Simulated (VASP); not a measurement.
These are revPBE GGA, VASP's PBE PAW potentials (set 64) (plane waves; VASP) values and carry that method's errors.

VASP ran on this input.

**POSCAR**
```
TaC
1
    0.0000000000     2.2464413614     2.2464413614
    2.2464413614     0.0000000000     2.2464413614
    2.2464413614     2.2464413614     0.0000000000
Ta C
1 1
Direct
  0.0000000000   0.0000000000   0.0000000000
  0.5000000000   0.5000000000   0.5000000000
```

File KPOINTS:
```
Automatic mesh
0
Gamma
13 13 13
0 0 0
```

**INCAR**
```
ALGO=Normal
EDIFF=1E-6
EDIFFG=-0.01
ENCUT=520
GGA=RE
IBRION=2
ISIF=3
ISMEAR=1
LASPH=.True.
LCHARG=.False.
LMAXMIX=6
LREAL=.False.
LWAVE=.False.
NELM=100
NSW=60
PREC=Accurate
SIGMA=0.1
SYSTEM=TaC
```

POTCAR, in this order: Ta_pv C (PBE.64 set). Program: vasp_std.

Output

### OSZICAR
```
       N       E                     dE             d eps       ncg     rms          rms(c)
DAV:   1     0.804489331223E+02    0.80449E+02   -0.83329E+03  1848   0.133E+03
DAV:   2    -0.214880497557E+02   -0.10194E+03   -0.97935E+02  2128   0.320E+02
DAV:   3    -0.247599102157E+02   -0.32719E+01   -0.32129E+01  2409   0.513E+01
DAV:   4    -0.248060254966E+02   -0.46115E-01   -0.45849E-01  2150   0.550E+00
DAV:   5    -0.248068804609E+02   -0.85496E-03   -0.85165E-03  2357   0.572E-01    0.240E+01
DAV:   6    -0.214727616346E+02    0.33341E+01   -0.15952E+01  2027   0.315E+01    0.915E+00
DAV:   7    -0.214226051167E+02    0.50157E-01   -0.32306E-01  2046   0.518E+00    0.557E+00
DAV:   8    -0.214006657210E+02    0.21939E-01   -0.72098E-02  2029   0.261E+00    0.400E-01
DAV:   9    -0.213993475794E+02    0.13181E-02   -0.12550E-02  2094   0.733E-01    0.200E-01
DAV:  10    -0.213990754632E+02    0.27212E-03   -0.19261E-03  2066   0.400E-01    0.300E-02
DAV:  11    -0.213990684257E+02    0.70376E-05   -0.55814E-05  2167   0.864E-02    0.199E-02
DAV:  12    -0.213990651092E+02    0.33165E-05   -0.89200E-06  2139   0.309E-02    0.852E-03
DAV:  13    -0.213990647841E+02    0.32507E-06   -0.36478E-07  1005   0.744E-03
   1 F= -.21399065E+02 E0= -.21398912E+02  d E =-.213991E+02
```

OUTCAR:
```
------------------------ aborting loop because EDIFF is reached ----------------------------------------
  FORCE on cell =-STRESS in cart. coord.  units (eV):
  Direction    XX          YY          ZZ          XY          YZ          ZX
  --------------------------------------------------------------------------------------
  Total       -0.0151786     -0.0151786     -0.0151786      0.0000000      0.0000000     -0.0000000
  in kB       -1.0725740     -1.0725740     -1.0725740      0.0000000      0.0000000     -0.0000000
  external PRESSURE =      -1.0725740 kB  Pullay stress =       0.0000000 kB
  volume of cell :       22.67
      direct lattice vectors                 reciprocal lattice vectors
     0.000000000  2.246441361  2.246441361    -0.222574249  0.222574249  0.222574249
     2.246441361  0.000000000  2.246441361     0.222574249 -0.222574249  0.222574249
     2.246441361  2.246441361  0.000000000     0.222574249  0.222574249 -0.222574249
  FREE ENERGIE OF THE ION-ELECTRON SYSTEM (eV)
  ---------------------------------------------------
  free  energy   TOTEN  =       -21.3990647841 eV

  energy  without entropy=      -21.3986076853  energy(sigma->0) =      -21.39891242

 reached required accuracy - stopping structural energy minimisation
```
(Selected blocks of OUTCAR.)

**OUTCAR**
```
 val. band max:        8.2136876424   @ k =   0.0769   0.0000   0.0000

 cond. band min:       8.3120268367   @ k =  -0.2308   0.0769   0.0000


 Fermi energy:         8.2248704538

 k-point     1 :       0.0000    0.0000    0.0000
  band No.  band energies     occupation
      1     -26.9609      2.00000
      2     -26.9609      2.00000
      3     -26.9609      2.00000
      4      -6.4618      2.00000
      5       6.9350      2.00000
      6       6.9350      2.00000
      7       6.9350      2.00000
      8       7.7536      2.00000
      9       7.7536      2.00000
     10       7.7536      2.00000
     11       8.8419     -0.00000

 k-point     2 :       0.0769    0.0000    0.0000
  band No.  band energies     occupation
      1     -27.0000      2.00000
      2     -26.9649      2.00000
      3     -26.9649      2.00000
      4      -6.3013      2.00000
      5       6.1178      2.00000
      6       6.4995      2.00000
      7       6.4995      2.00000
      8       7.4015      2.00000
      9       7.4015      2.00000
     10       8.2137      1.18797
     11       9.9515     -0.00000

 k-point     3 :       0.1538    0.0000    0.0000
  band No.  band energies     occupation
      1     -27.1068      2.00000
      2     -26.9759      2.00000
      3     -26.9759      2.00000
      4      -5.8379      2.00000
      5       4.7995      2.00000
      6       5.4057      2.00000
      7       5.4057      2.00000
      8       7.7615      2.00000
      9       7.7615      2.00000
     10       8.6678     -0.00000
     11      11.6258      0.00000

 k-point     4 :       0.2308    0.0000    0.0000
  band No.  band energies     occupation
      1     -27.2538      2.00000
      2     -26.9914      2.00000
      3     -26.9914      2.00000
      4      -5.1220      2.00000
      5       3.4061      2.00000
      6       4.4295      2.00000
      7       4.4295      2.00000
      8       8.4391     -0.00984
      9       8.4391     -0.00984
...
```

Unless said otherwise, spin-orbit coupling is left out, though it shifts the bands of the heavy elements here.

The compound is TaC in the rock salt structure. It was relaxed first. The start is the result of an earlier pass. The electron count is odd and the run is not spin-polarised, which forces a metal.
